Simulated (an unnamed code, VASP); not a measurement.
# Cross-check of SnO between VASP and the unnamed code, part 2 of 2

One calculation is typed for both programs; each brings its own data sets and cutoff. How far apart do they land? The cell is generated by rule, not measured, and may not be a known phase. The cell is taken from a series of runs on this material, whose earlier steps may have relaxed or scaled it; both programs get it as it stands.

VASP 6.6.1 and the unnamed code.

So far: Starting point; the unnamed code: zone-centre phonons, PBEsol; VASP: zone-centre phonons, PBEsol.

**3. VASP: zone-centre phonons, PBEsol (continued)**

Level of this step: PBEsol; plane waves and PAW (Sn_d, O); invented cell (VASP).

Numbers of over 12 decimals in the logs are rounded to 6 here.

From OUTCAR (step 3):

```text
ion  position               nearest neighbor table
   1  0.750  0.000  0.711-   4 2.23   4 2.23   3 2.72   3 2.72   3 2.72   3 2.72   2 3.12   2 3.12
                             2 3.71   2 3.71
   2  0.250  0.000  0.289-   3 2.23   3 2.23   4 2.72   4 2.72   4 2.72   4 2.72   1 3.12   1 3.12
                             1 3.71   1 3.71
   3  0.250  0.500  0.620-   2 2.23   2 2.23   1 2.72   1 2.72   1 2.72   1 2.72
   4  0.750  0.500  0.380-   1 2.23   1 2.23   2 2.72   2 2.72   2 2.72   2 2.72

  LATTYP: Found a simple orthorhombic cell.
 ALAT       =     2.9220962553
 B/A-ratio  =     1.5401277120
 C/A-ratio  =     1.7475196947

 Subroutine GETGRP returns: Found  8 space group operations
 (whereof  4 operations were pure point group operations)

The static configuration has the point symmetry C_2h.
 The point group associated with its full space group is D_2h.

 Found    175 irreducible k-points:

   k-points           NKPTS =    175   k-points in BZ     NKDIM =    175   number of bands    NBANDS=     26

   dimension x,y,z NGX =    36 NGY =   24 NGZ =   42
   dimension x,y,z NGXF=    72 NGYF=   48 NGZF=   84

   ENCUT  =  600.0 eV  44.10 Ry    6.64 a.u.   8.99  5.84 10.20*2*pi/ulx,y,z

   NELECT =      40.0000    total number of electrons

 k-points in reciprocal lattice and weights: Automatic mesh
   0.00000000  0.00000000  0.00000000       0.001
   0.12500000  0.00000000  0.00000000       0.003
   0.25000000  0.00000000  0.00000000       0.003
   0.37500000  0.00000000  0.00000000       0.003
   0.50000000  0.00000000  0.00000000       0.001
   0.00000000  0.08333333  0.00000000       0.003
   0.12500000  0.08333333  0.00000000       0.005
   0.25000000  0.08333333  0.00000000       0.005
   0.37500000  0.08333333  0.00000000       0.005
[...]
0.37500000  0.50000000  0.50000000       0.003
   0.50000000  0.50000000  0.50000000       0.001

 average (electrostatic) potential at core
       1 -99.8596       2 -99.8596       3 -68.1318       4 -68.1318

  Total       -0.0153965      0.0500799      0.1197097      0.0000000      0.0000000      0.0000000
  in kB       -0.3673426      1.1948445      2.8561267      0.0000000      0.0000000      0.0000000
  external PRESSURE =       1.2278762 kB  Pullay stress =       0.0000000 kB

  energy-cutoff  :      600.00
  volume of cell :       67.15
      direct lattice vectors                 reciprocal lattice vectors
     4.500401420  0.000000000  0.000000000     0.222202401  0.000000000  0.000000000
     0.000000000  2.922096255  0.000000000     0.000000000  0.342220075  0.000000000
     0.000000000  0.000000000  5.106420756     0.000000000  0.000000000  0.195831885

 POSITION                                       TOTAL-FORCE (eV/Angst)
 -----------------------------------------------------------------------------------
      3.37530      0.00000      3.63087         0.000000      0.000000      0.069723
      1.12510      0.00000      1.47556        -0.000000     -0.000000     -0.069723
      1.12510      1.46105      3.16425        -0.000000      0.000000      0.043166
      3.37530      1.46105      1.94217         0.000000     -0.000000     -0.043166
 -----------------------------------------------------------------------------------
    total drift:                                0.000000     -0.000000     -0.000000

 Eigenvectors and eigenvalues of the dynamical matrix
 ----------------------------------------------------

   1 f  =   12.367027 THz    77.704322 2PiTHz  412.519613 cm-1    51.145891 meV
             X         Y         Z           dx          dy          dz
      3.375301  0.000000  3.630865    -0.079798    0.000000    0.000000
      1.125100  0.000000  1.475555     0.079798   -0.000000    0.000000
      1.125100  1.461048  3.164252    -0.702590   -0.000000   -0.000000
      3.375301  1.461048  1.942169     0.702590    0.000000    0.000000

   2 f  =   11.190547 THz    70.312280 2PiTHz  373.276465 cm-1    46.280362 meV
             X         Y         Z           dx          dy          dz
      3.375301  0.000000  3.630865     0.000000    0.000000   -0.165994
      1.125100  0.000000  1.475555    -0.000000   -0.000000    0.165994
      1.125100  1.461048  3.164252     0.000000   -0.000000   -0.687347
      3.375301  1.461048  1.942169    -0.000000   -0.000000    0.687347

   3 f  =   11.089783 THz    69.679159 2PiTHz  369.915328 cm-1    45.863635 meV
             X         Y         Z           dx          dy          dz
      3.375301  0.000000  3.630865     0.000000    0.000000    0.244005
      1.125100  0.000000  1.475555    -0.000000   -0.000000    0.244005
      1.125100  1.461048  3.164252     0.000000   -0.000000   -0.663673
      3.375301  1.461048  1.942169    -0.000000   -0.000000   -0.663673

   4 f  =    5.068914 THz    31.848923 2PiTHz  169.080757 cm-1    20.963333 meV
             X         Y         Z           dx          dy          dz
      3.375301  0.000000  3.630865     0.000000    0.000000    0.687347
      1.125100  0.000000  1.475555    -0.000000   -0.000000   -0.687347
      1.125100  1.461048  3.164252     0.000000   -0.000000   -0.165994
      3.375301  1.461048  1.942169     0.000000   -0.000000    0.165994

   5 f  =    2.555626 THz    16.057471 2PiTHz   85.246503 cm-1    10.569215 meV
             X         Y         Z           dx          dy          dz
      3.375301  0.000000  3.630865    -0.702590    0.000000    0.000000
      1.125100  0.000000  1.475555     0.702590   -0.000000   -0.000000
      1.125100  1.461048  3.164252     0.079798    0.000000    0.000000
      3.375301  1.461048  1.942169    -0.079798   -0.000000    0.000000

   6 f  =    2.481516 THz    15.591828 2PiTHz   82.774479 cm-1    10.262723 meV
             X         Y         Z           dx          dy          dz
      3.375301  0.000000  3.630865     0.000000    0.645041   -0.000000
      1.125100  0.000000  1.475555    -0.000000   -0.645041    0.000000
      1.125100  1.461048  3.164252    -0.000000    0.289692    0.000000
      3.375301  1.461048  1.942169    -0.000000   -0.289692    0.000000

   7 f  =    0.007341 THz     0.046125 2PiTHz    0.244869 cm-1     0.030360 meV
             X         Y         Z           dx          dy          dz
      3.375301  0.000000  3.630865    -0.000000   -0.663182    0.000000
      1.125100  0.000000  1.475555    -0.000000   -0.663182    0.000000
      1.125100  1.461048  3.164252    -0.000000   -0.245336    0.000000
      3.375301  1.461048  1.942169    -0.000000   -0.245336    0.000000

   8 f  =    0.006721 THz     0.042228 2PiTHz    0.224183 cm-1     0.027795 meV
             X         Y         Z           dx          dy          dz
      3.375301  0.000000  3.630865     0.664054   -0.000000   -0.000000
      1.125100  0.000000  1.475555     0.664054   -0.000000   -0.000000
      1.125100  1.461048  3.164252     0.242964   -0.000000   -0.000000
      3.375301  1.461048  1.942169     0.242964   -0.000000   -0.000000

   9 f/i=    0.005196 THz     0.032647 2PiTHz    0.173317 cm-1     0.021489 meV
             X         Y         Z           dx          dy          dz
      3.375301  0.000000  3.630865    -0.000000   -0.000000   -0.663673
      1.125100  0.000000  1.475555    -0.000000   -0.000000   -0.663673
      1.125100  1.461048  3.164252    -0.000000   -0.000000   -0.244005
      3.375301  1.461048  1.942169    -0.000000   -0.000000   -0.244005

  10 f/i=    2.967059 THz    18.642584 2PiTHz   98.970450 cm-1    12.270766 meV
             X         Y         Z           dx          dy          dz
      3.375301  0.000000  3.630865     0.000000    0.245336   -0.000000
      1.125100  0.000000  1.475555     0.000000    0.245336   -0.000000
      1.125100  1.461048  3.164252     0.000000   -0.663182    0.000000
      3.375301  1.461048  1.942169    -0.000000   -0.663182   -0.000000

  11 f/i=    6.114933 THz    38.421258 2PiTHz  203.972215 cm-1    25.289320 meV
             X         Y         Z           dx          dy          dz
      3.375301  0.000000  3.630865    -0.242964    0.000000    0.000000
      1.125100  0.000000  1.475555    -0.242964   -0.000000    0.000000
      1.125100  1.461048  3.164252     0.664054   -0.000000    0.000000
      3.375301  1.461048  1.942169     0.664054    0.000000    0.000000

  12 f/i=    6.837591 THz    42.961849 2PiTHz  228.077474 cm-1    28.277990 meV
             X         Y         Z           dx          dy          dz
      3.375301  0.000000  3.630865    -0.000000   -0.289692   -0.000000
      1.125100  0.000000  1.475555    -0.000000    0.289692    0.000000
      1.125100  1.461048  3.164252     0.000000    0.645041    0.000000
      3.375301  1.461048  1.942169     0.000000   -0.645041    0.000000

 ELASTIC MODULI CONTR FROM IONIC RELAXATION (kBar)
 Direction    XX          YY          ZZ          XY          YZ          ZX
 --------------------------------------------------------------------------------
 XX        -838.3064   -346.8943   -964.7412      0.0000     -0.0000      0.0000
 YY        -346.8943   -168.4520   -433.7006      0.0000     -0.0000      0.0000
 ZZ        -964.7412   -433.7006  -1157.9994      0.0000     -0.0000      0.0000
 XY           0.0000      0.0000      0.0000      0.0000      0.0000      0.0000
 YZ          -0.0000     -0.0000     -0.0000      0.0000     -5.0647      0.0000
 ZX           0.0000      0.0000      0.0000      0.0000      0.0000   -448.4596
 --------------------------------------------------------------------------------
```

Energies printed during the response cycles are not total energies of the cell. The PAW data sets were made with PBE, which is usual practice but a small mismatch for other functionals.

**4. Differences**

Known differences besides the PAW data sets themselves: the cutoff is 420 eV in the unnamed code and 600 eV in VASP; the unnamed code makes its cores anew for this functional, VASP keeps those of its PBE data sets. Total energies have different zeros and are not compared.

The two programs side by side:

| quantity | unnamed code | VASP | difference |
| --- | --- | --- | --- |
| mode 1 (cm⁻¹) | -230.9 | -228.1 | +1.25 % |
| mode 2 (cm⁻¹) | -206.7 | -204.0 | +1.35 % |
| mode 3 (cm⁻¹) | -109.5 | -99.0 | +10.61 % |
| mode 7 (cm⁻¹) | 77.5 | 82.8 | -6.43 % |
| mode 8 (cm⁻¹) | 81.8 | 85.2 | -3.98 % |
| mode 9 (cm⁻¹) | 168.5 | 169.1 | -0.36 % |
| mode 10 (cm⁻¹) | 365.1 | 369.9 | -1.29 % |
| mode 11 (cm⁻¹) | 369.9 | 373.3 | -0.92 % |
| mode 12 (cm⁻¹) | 412.1 | 412.5 | -0.11 % |

**5. Outcome**

```json
{
  "difference in mode 3 (zone-centre phonons, PBEsol)": "11 %"
}
```

**Reading.** The difference in mode 3 is 11 % (zone-centre phonons, PBEsol), beyond the 3 % picked in this series as the mark of a large difference. No further run was made for the zone-centre phonons, PBEsol pair, so its cause stays open. Differences of this kind measure data sets and numerical settings, not the functional's error against experiment.

[Lines on the potential files, build, host, timing and source positions are cut from VASP's logs without a mark.]

[Logs are printed without paths, hosts, clocks, repeated set-up lines and the standing remarks that a program may print on its own settings, such as how far it seeks lower states.]

[Hosts, paths, dates, database ids (printed as entryN), source tags and the programs' standing remarks are cut or masked in the printed files.]
